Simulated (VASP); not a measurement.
Consider the following.

```xyz
2
Lattice="2.8927 0.0000 0.0000 0.0000 2.8927 0.0000 0.0000 0.0000 2.8927" Properties=species:S:1:pos:R:3 pbc="T T T"
Al     1.4463     1.4463     1.4463
Ni     0.0000     0.0000     0.1000
```

Calculation: PBE GGA, VASP's PBE PAW potentials (set 64) (plane waves; VASP). Run with 480 eV cut-off, 12×12×12 Γ-centred mesh, first-order Methfessel-Paxton smearing of 0.10 eV, potentials Al Ni.

Task: Give the force on each atom (eV/Å).

Result: 
```
atom     Fx     Fy      Fz
----  -----  -----  ------
Al1   0.000  0.000   0.568
Ni2   0.000  0.000  -0.568
```

Task: Give the stress tensor in GPa (positive for a compressed cell).

Result: 
```
0.89  0.00  0.00
0.00  0.89  0.00
0.00  0.00  0.43
```
The pressure is its mean diagonal, 0.73 GPa.

The compound is NiAl in the CsCl type structure. This cell was strained or had an atom moved on purpose. The run is not spin-polarised, so no magnetic state was tried. The electron count is odd and the run is not spin-polarised, which forces a metal.
